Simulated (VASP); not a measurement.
A cell of Ho (hcp) near equilibrium:

```xyz
2
Lattice="1.8039 -3.1245 0.0000 1.8039 3.1245 0.0000 0.0000 0.0000 5.5563" Properties=species:S:1:pos:R:3 pbc="T T T"
Ho     1.8039     1.0415     1.3891
Ho     1.8039    -1.0415     4.1672
```

Level of theory: PBE GGA, VASP's PBE PAW potentials (set 64) (plane waves; VASP 6.6.1).

The 4f electrons are frozen in the core of the lanthanide potential, so the 4f levels and their magnetism are missing.

```tsv
run	ΔE (meV/atom)	σxx	σyy	σzz	largest shear component, with its sign (GPa)	largest force (eV/Å)
as it is	0.0	0.07	0.07	0.24	0.00	0.000
after one change	10.0	2.46	1.00	2.51	0.00	0.031
```
Stress is in GPa, positive when the cell is compressed.

Question: What was changed between the two runs?
(A) atom 1 (Ho) moved by -0.050 Å along y
(B) atom 1 (Ho) moved by 0.200 Å along z
(C) biaxial strain of -2.0 % in the xz plane
(D) isotropic strain of +0.5 %

Answer: C, biaxial strain of -2.0 % in the xz plane

The crystal is elemental Ho in the hcp structure.
